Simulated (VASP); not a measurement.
VASP ran on this input.

### INCAR
```
SYSTEM = Nb
PREC = Accurate
ENCUT = 400
EDIFF = 1E-6
NELM = 100
ALGO = Normal
LREAL = .FALSE.
LASPH = .TRUE.
ISMEAR = 1
SIGMA = 0.1
LMAXMIX = 4
LWAVE = .FALSE.
LCHARG = .FALSE.
ISIF = 2
METAGGA = R2SCAN
LEPSILON = .TRUE.
```

### KPOINTS
```
Automatic mesh
0
Gamma
11 11 11
0 0 0
```

### POSCAR
```
Nb
1
   -1.6830000000     1.6830000000     1.6830000000
    1.6830000000    -1.6830000000     1.6830000000
    1.6830000000     1.6830000000    -1.6830000000
Nb
1
Direct
  0.0000000000   0.0000000000   0.0000000000
```

POTCAR, in this order: Nb_sv (PBE.64 set). Program: vasp_std.

The resulting files:

**standard output**
```
 POSCAR found type information on POSCAR Nb
 POSCAR found :  1 types and       1 ions
 Reading from existing POTCAR
 Reading from existing POTCAR

 -----------------------------------------------------------------------------
|                                                                             |
|               ----> ADVICE to this user running VASP <----                  |
|                                                                             |
|     You enforced a specific xc type in the INCAR file but a different       |
|     type was found in the POTCAR file.                                      |
|     I HOPE YOU KNOW WHAT YOU ARE DOING!                                     |
|                                                                             |
 -----------------------------------------------------------------------------

 LDA part: xc-table for (None), standard interpolation
 POSCAR, INCAR and KPOINTS ok, starting setup
 WAVECAR not read
 entering main loop
       N       E                     dE             d eps       ncg     rms          rms(c)
DAV:   1     0.821418025834E+02    0.82142E+02   -0.68227E+03  1136   0.110E+03
DAV:   2    -0.265278841483E+02   -0.10867E+03   -0.10581E+03  1244   0.395E+02
DAV:   3    -0.313841484789E+02   -0.48563E+01   -0.45894E+01  1734   0.686E+01
DAV:   4    -0.315645773065E+02   -0.18043E+00   -0.17906E+00  1494   0.122E+01
DAV:   5    -0.315765729216E+02   -0.11996E-01   -0.11974E-01  1874   0.218E+00    0.999E+00
DAV:   6    -0.247976058488E+02    0.67790E+01   -0.39782E+00  1576   0.265E+01    0.156E+00
DAV:   7    -0.247936448854E+02    0.39610E-02   -0.16106E-01  1682   0.495E+00    0.100E+00
DAV:   8    -0.248058867783E+02   -0.12242E-01   -0.30697E-02  1678   0.224E+00    0.668E-01
DAV:   9    -0.248103256468E+02   -0.44389E-02   -0.65519E-03  1196   0.106E+00    0.854E-02
DAV:  10    -0.248103771812E+02   -0.51534E-04   -0.81546E-04  1750   0.390E-01    0.451E-02
DAV:  11    -0.248103732797E+02    0.39015E-05   -0.56232E-05  1400   0.873E-02    0.151E-02
DAV:  12    -0.248103716880E+02    0.15917E-05   -0.96012E-06  1820   0.325E-02    0.494E-03
DAV:  13    -0.248103717186E+02   -0.30617E-07   -0.12412E-07   658   0.502E-03
   1 F= -.24810372E+02 E0= -.24810233E+02  d E =-.416565E-03

 -----------------------------------------------------------------------------
|                                                                             |
|     EEEEEEE  RRRRRR   RRRRRR   OOOOOOO  RRRRRR      ###     ###     ###     |
|     E        R     R  R     R  O     O  R     R     ###     ###     ###     |
|     E        R     R  R     R  O     O  R     R     ###     ###     ###     |
|     EEEEE    RRRRRR   RRRRRR   O     O  RRRRRR       #       #       #      |
|     E        R   R    R   R    O     O  R   R                               |
|     E        R    R   R    R   O     O  R    R      ###     ###     ###     |
|     EEEEEEE  R     R  R     R  OOOOOOO  R     R     ###     ###     ###     |
|                                                                             |
|     You have switched on METAGGA and linear-response routines. This         |
|     combination is currently not supported. If you have selected            |
|     LEPSILON=.TRUE., you can try using LCALCEPS=.TRUE. instead. In all      |
|     other cases, VASP will stop. SOOO sorry...                              |
|                                                                             |
|       ---->  I REFUSE TO CONTINUE WITH THIS SICK JOB ... BYE!!! <----       |
|                                                                             |
 -----------------------------------------------------------------------------
```

Task: From input and log, find the fault in this run and mend it.

Result: The cause: LEPSILON was set with a meta-GGA. VASP stops with an error: You have switched on METAGGA and linear-response routines. This combination is currently not supported. If you have selected LEPSILON=.TRUE., you can try using LCALCEPS=.TRUE. instead. In all other cases, VASP will stop. SOOO sorry... ----> I REFUSE TO CONTINUE WITH THIS SICK JOB ... BYE!!! <---- To mend it, remove LEPSILON: bcc Nb is a metal, so it has no finite static dielectric constant to compute, and the finite fields (LCALCEPS) that the message suggests need a band gap too. For an insulator, use a GGA with LEPSILON, or LCALCEPS with the meta-GGA. The plain static run on this cell (PBE GGA, plane waves, VASP's PBE PAW potentials (set 64)) converges, and its OSZICAR ends with
```
   1 F= -.10184545E+02 E0= -.10184645E+02  d E =0.300664E-03
```

The compound is Nb in the bcc structure. The cell was not relaxed at this level.
